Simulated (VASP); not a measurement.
All values below come from SCAN meta-GGA, VASP's PBE PAW potentials (set 64) (plane waves; VASP 6.6.1).

Input for VASP

### POSCAR
```
Li2S
1
   -0.0000000000     2.8363209699     2.8363209699
    2.8363209699     0.0000000000     2.8363209699
    2.8363209699     2.8363209699     0.0000000000
Li S
2 1
Direct
  0.2500000000   0.2500000000   0.2500000000
  0.7500000000   0.7500000000   0.7500000000
  0.0000000000   0.0000000000   0.0000000000
```

INCAR:
```
ALGO = Normal
EDIFF = 1E-7
ENCUT = 520
ISIF = 2
ISMEAR = -5
LASPH = .True.
LCHARG = .False.
LEFG = .True.
LMIXTAU = .True.
LORBIT = 11
LREAL = .False.
LWAVE = .False.
METAGGA = SCAN
NEDOS = 601
NELM = 100
PREC = Accurate
SYSTEM = Li2S
```

### KPOINTS_OPT
```
k-points along high-symmetry lines
10
Line-mode
Reciprocal
  0.000000   0.000000   0.000000 ! GAMMA
  0.500000   0.000000   0.500000 ! X

  0.500000   0.000000   0.500000 ! X
  0.625000   0.250000   0.625000 ! U

  0.375000   0.375000   0.750000 ! K
  0.000000   0.000000   0.000000 ! GAMMA

  0.000000   0.000000   0.000000 ! GAMMA
  0.500000   0.500000   0.500000 ! L

  0.500000   0.500000   0.500000 ! L
  0.500000   0.250000   0.750000 ! W

  0.500000   0.250000   0.750000 ! W
  0.500000   0.000000   0.500000 ! X
```

### KPOINTS
```
Automatic mesh
0
Gamma
 8 8 8
```

POTCAR, in this order: Li_sv S (PBE.64 set). Program: vasp_std.

Output

### OUTCAR
```
 ion  position               nearest neighbor table
   1  0.250  0.250  0.250-   3 2.46   3 2.46   3 2.46   3 2.46
   2  0.750  0.750  0.750-   3 2.46   3 2.46   3 2.46   3 2.46
   3  0.000  0.000  0.000-   2 2.46   2 2.46   2 2.46   1 2.46   1 2.46   1 2.46   2 2.46   1 2.46
  LATTYP: Found a face centered cubic cell.
 ALAT       =     5.6726419398
 Subroutine PRICEL returns:
 Original cell was already a primitive cell.
 Subroutine GETGRP returns: Found 48 space group operations
The static configuration has the point symmetry O_h .
The dynamic configuration has the point symmetry O_h .
 Subroutine INISYM returns: Found 48 space group operations
 Subroutine IBZKPT returns following result:
 Found     29 irreducible k-points:

 Following reciprocal coordinates:
            Coordinates               Weight
  0.000000  0.000000  0.000000      1.000000
  0.125000  0.000000  0.000000      8.000000
  0.250000  0.000000  0.000000      8.000000
  0.375000  0.000000  0.000000      8.000000
  0.500000  0.000000  0.000000      4.000000
  0.125000  0.125000  0.000000      6.000000
  0.250000  0.125000  0.000000     24.000000
  0.375000  0.125000  0.000000     24.000000
...
```

File OSZICAR:
```
       N       E                     dE             d eps       ncg     rms          rms(c)
DAV:   1     0.342707896952E+02    0.34271E+02   -0.57474E+03   580   0.119E+03
DAV:   2    -0.142832633097E+02   -0.48554E+02   -0.46633E+02   718   0.212E+02
DAV:   3    -0.208111044106E+02   -0.65278E+01   -0.65055E+01  1060   0.598E+01
DAV:   4    -0.211053455965E+02   -0.29424E+00   -0.29373E+00   836   0.145E+01
DAV:   5    -0.211113365761E+02   -0.59910E-02   -0.59902E-02   916   0.184E+00    0.424E+00
DAV:   6    -0.188401055435E+02    0.22712E+01   -0.83816E-01   866   0.711E+00    0.392E+00
DAV:   7    -0.188647271767E+02   -0.24622E-01   -0.31190E-01   662   0.594E+00    0.173E+00
DAV:   8    -0.199190388694E+02   -0.10543E+01   -0.49735E-01   736   0.541E+00    0.115E+00
DAV:   9    -0.189701490194E+02    0.94889E+00   -0.30052E-01   604   0.511E+00    0.402E-01
DAV:  10    -0.189905996302E+02   -0.20451E-01   -0.15808E-01   688   0.453E+00    0.158E-01
DAV:  11    -0.189945626433E+02   -0.39630E-02   -0.34002E-03   880   0.678E-01    0.181E-01
DAV:  12    -0.190021047072E+02   -0.75421E-02   -0.33437E-03   592   0.646E-01    0.181E-01
DAV:  13    -0.190272724500E+02   -0.25168E-01   -0.52745E-03   600   0.102E+00    0.336E-01
DAV:  14    -0.190229546317E+02    0.43178E-02   -0.11547E-02   588   0.140E+00    0.419E-01
DAV:  15    -0.190247135786E+02   -0.17589E-02   -0.10781E-02   588   0.128E+00    0.178E+00
DAV:  16    -0.190242728456E+02    0.44073E-03   -0.18446E-03   636   0.501E-01    0.197E+00
DAV:  17    -0.190212208942E+02    0.30520E-02   -0.55813E-04   592   0.363E-01    0.193E+00
DAV:  18    -0.190354300988E+02   -0.14209E-01   -0.18455E-02   584   0.187E+00    0.849E-01
DAV:  19    -0.190375094330E+02   -0.20793E-02   -0.53868E-03   618   0.773E-01    0.162E-01
DAV:  20    -0.190384923188E+02   -0.98289E-03   -0.12071E-03   584   0.603E-01    0.565E-02
DAV:  21    -0.190386003242E+02   -0.10801E-03   -0.20062E-04   596   0.223E-01    0.113E-01
DAV:  22    -0.190387083423E+02   -0.10802E-03   -0.97015E-05   590   0.168E-01    0.837E-02
DAV:  23    -0.190387116724E+02   -0.33300E-05   -0.16344E-05   624   0.663E-02    0.626E-02
DAV:  24    -0.190387481580E+02   -0.36486E-04   -0.22168E-05   588   0.614E-02    0.320E-02
DAV:  25    -0.190387552142E+02   -0.70561E-05   -0.56990E-06   612   0.347E-02    0.127E-02
DAV:  26    -0.190387578269E+02   -0.26127E-05   -0.19660E-06   596   0.198E-02    0.119E-03
DAV:  27    -0.190387566831E+02    0.11438E-05   -0.11685E-06   592   0.194E-02    0.309E-03
DAV:  28    -0.190387562400E+02    0.44310E-06   -0.40643E-07   592   0.109E-02    0.204E-03
DAV:  29    -0.190387551921E+02    0.10479E-05   -0.67421E-08   668   0.389E-03    0.120E-03
DAV:  30    -0.190387544978E+02    0.69434E-06   -0.12211E-08   346   0.193E-03    0.250E-04
DAV:  31    -0.190387547451E+02   -0.24733E-06   -0.10133E-08   342   0.176E-03    0.374E-05
DAV:  32    -0.190387547071E+02    0.38037E-07   -0.90708E-10   308   0.475E-04
   1 F= -.19038755E+02 E0= -.19038755E+02  d E =0.000000E+00
       N       E                     dE             ncg
       N       E                     dE             ncg
       N       E                     dE             ncg
```

File OUTCAR:
```
------------------------ aborting loop because EDIFF is reached ----------------------------------------
  FORCE on cell =-STRESS in cart. coord.  units (eV):
  Direction    XX          YY          ZZ          XY          YZ          ZX
  --------------------------------------------------------------------------------------
  Total        0.0333454      0.0333454      0.0333454      0.0000000      0.0000000      0.0000000
  in kB        1.1707125      1.1707125      1.1707125      0.0000000      0.0000000      0.0000000
  external PRESSURE =       1.1707125 kB  Pullay stress =       0.0000000 kB
  volume of cell :       45.63
      direct lattice vectors                 reciprocal lattice vectors
     0.000000000  2.836320970  2.836320970    -0.176284703  0.176284703  0.176284703
     2.836320970  0.000000000  2.836320970     0.176284703 -0.176284703  0.176284703
     2.836320970  2.836320970  0.000000000     0.176284703  0.176284703 -0.176284703
 POSITION                                       TOTAL-FORCE (eV/Angst)
 -----------------------------------------------------------------------------------
      1.41816      1.41816      1.41816         0.000000      0.000000     -0.000000
      4.25448      4.25448      4.25448        -0.000000     -0.000000      0.000000
      0.00000      0.00000      0.00000         0.000000      0.000000      0.000000
 -----------------------------------------------------------------------------------
    total drift:                                0.000000     -0.000000      0.000000
  FREE ENERGIE OF THE ION-ELECTRON SYSTEM (eV)
  ---------------------------------------------------
  free  energy   TOTEN  =       -19.0387547071 eV

  energy  without entropy=      -19.0387547071  energy(sigma->0) =      -19.03875471

 total charge

# of ion       s       p       d       tot
------------------------------------------
    1        2.018   0.021   0.000   2.039
    2        2.018   0.021   0.000   2.039
    3        1.293   2.530   0.000   3.823
--------------------------------------------------
tot          5.329   2.572   0.000   7.900

 Electric field gradients after diagonalization (V/A^2)
 (convention: |V_zz| > |V_xx| > |V_yy|)
----------------------------------------------------------------------
 ion       V_xx      V_yy      V_zz     asymmetry (V_yy - V_xx)/ V_zz
----------------------------------------------------------------------
   1      -0.006    -0.006     0.013       0.000
   2      -0.006    -0.006     0.013       0.000
   3       0.000     0.000    -0.001       0.000
```
(Selected blocks of OUTCAR.)

The compound is Li2S in the antifluorite structure. It was relaxed first.
